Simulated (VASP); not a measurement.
OSZICAR of a VASP run on Ga₂In₆As₈ (ordered alloy cell):

File OSZICAR:
```
       N       E                     dE             d eps       ncg     rms          rms(c)
DAV:   1     0.140318537388E+04    0.14032E+04   -0.53623E+04  1416   0.166E+03
DAV:   2     0.185959742721E+03   -0.12172E+04   -0.11847E+04  1432   0.481E+02
DAV:   3    -0.457532056859E+02   -0.23171E+03   -0.22081E+03  1602   0.210E+02
DAV:   4    -0.636827736125E+02   -0.17930E+02   -0.17655E+02  1680   0.566E+01
DAV:   5    -0.644619710956E+02   -0.77920E+00   -0.77589E+00  1896   0.122E+01    0.125E+01
DAV:   6    -0.627391274252E+02    0.17228E+01   -0.36850E+00  1882   0.137E+01    0.607E+00
DAV:   7    -0.626218313793E+02    0.11730E+00   -0.17335E+00  1984   0.427E+00    0.186E+00
DAV:   8    -0.626303272583E+02   -0.84959E-02   -0.28850E-01  1792   0.371E+00    0.835E-01
DAV:   9    -0.626265342086E+02    0.37930E-02   -0.32992E-02  1832   0.162E+00    0.560E-01
DAV:  10    -0.626294238124E+02   -0.28896E-02   -0.75901E-03  1864   0.314E-01    0.146E-01
DAV:  11    -0.626297129069E+02   -0.28909E-03   -0.78766E-04  1992   0.832E-02    0.106E-01
DAV:  12    -0.626297324156E+02   -0.19509E-04   -0.74627E-05  1736   0.387E-02    0.150E-02
DAV:  13    -0.626297331352E+02   -0.71960E-06   -0.17848E-05  1912   0.279E-02    0.271E-02
DAV:  14    -0.626297345937E+02   -0.14584E-05   -0.42833E-06  1144   0.894E-03    0.270E-03
DAV:  15    -0.626297353569E+02   -0.76326E-06   -0.35232E-07   856   0.335E-03
   1 F= -.62629735E+02 E0= -.62630056E+02  d E =-.626297E+02
```

Task: Which electronic solver shows in the log?

Result: It is blocked Davidson (ALGO = Normal, or the opening steps of other solvers). The INCAR had ALGO = Normal.

Task: Can the final energy be trusted as converged?

Result: Self-consistency was reached. It stopped with EDIFF = 1E-6, NELM = 100, NSW = 60 and EDIFFG = -0.02 after 1 ionic step (PBE GGA, plane waves, VASP's PBE PAW potentials (set 64)).
